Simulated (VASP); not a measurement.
Hf3SnS4:

```
Hf Sn S
1.0
     3.20857    0.00000    0.00000
     0.00000    3.20857    0.00000
     0.00000    0.00000   15.77161
Hf Sn S
3 1 4
Direct
  0.50000 0.50000 0.25611
  0.50000 0.50000 0.50000
  0.50000 0.50000 0.74389
  0.50000 0.50000 0.00000
  0.00000 0.00000 0.86342
  0.00000 0.00000 0.13658
  0.00000 0.00000 0.37807
  0.00000 0.00000 0.62193
```

The cell was built by a generator and needn't be a form met in nature.

| Quantity | Value |
| --- | --- |
| Program | VASP 6.6.1 |
| Task | relaxation of cell and atoms |
| Functional | PBE |
| Potentials or basis | VASP PAW PBE potentials, release 64 (Hf_pv, Sn_d, S) |
| Cutoff | 520 eV |
| k mesh | 4 × 4 × 1 |
| Occupations | gaussian, width 0.15 eV |
| Spin | no spin polarisation |

At the start: pressure -10.2 GPa; volume 20.30 Å³/atom.

**Question.** How do energy, volume and symmetry change on relaxing?

**Answer.** Over 19 steps the energy falls by 500.5 meV/atom and the volume is 18.41 Å³/atom (-9.3 %); space group P4/mmm (No. 123, to 0.05 Å).

The path:
```csv
step,energy change (eV),largest force (eV/Å),pressure (GPa),volume (Å³)
1,0.0000,3.2439,-10.25,162.37
2,-3.1042,1.5223,7.72,132.80
3,-3.1061,1.5735,7.29,133.25
4,-3.4571,0.4523,-0.99,142.18
5,-3.4965,0.6406,0.85,139.89
6,-3.6056,0.6178,-0.62,142.11
7,-3.6576,0.5566,-1.90,144.35
8,-3.7317,0.5767,0.53,142.24
9,-3.7570,0.7465,3.58,139.97
10,-3.7846,0.7406,3.75,140.10
11,-3.8556,0.6622,4.24,140.50
12,-3.8944,0.4965,5.30,141.28
13,-3.9855,0.3505,1.45,145.78
14,-3.9923,0.3368,0.34,147.53
15,-3.9920,0.3410,-0.09,147.80
16,-3.9921,0.3348,0.00,147.66
17,-3.9963,0.2674,-0.01,147.59
18,-4.0034,0.0873,0.02,147.40
19,-4.0040,0.0395,-0.02,147.31
```

Final structure:
```
Hf Sn S
1.0
     3.21935    0.00000    0.00000
     0.00000    3.21935    0.00000
     0.00000    0.00000   14.21368
Hf Sn S
3 1 4
Direct
  0.50000 0.50000 0.27048
  0.50000 0.50000 0.50000
  0.50000 0.50000 0.72952
  0.50000 0.50000 0.00000
  0.00000 0.00000 0.82173
  0.00000 0.00000 0.17827
  0.00000 0.00000 0.39244
  0.00000 0.00000 0.60756
```

Caveat: the k mesh is coarse (spacing up to 0.49 Å⁻¹), so the values aren't converged; the relaxation stopped at a loose force limit of 0.08 eV/Å, so its end isn't a converged minimum.

Cost: the PBE cell relaxation behind this (8 atoms in its input) took 4.6 min of wall time on one MPI rank of Intel Xeon Platinum 8488C (Sapphire Rapids). Command: `mpirun -np 1 vasp_std > vasp.out`. The host was shared with other jobs, which can slow a run.
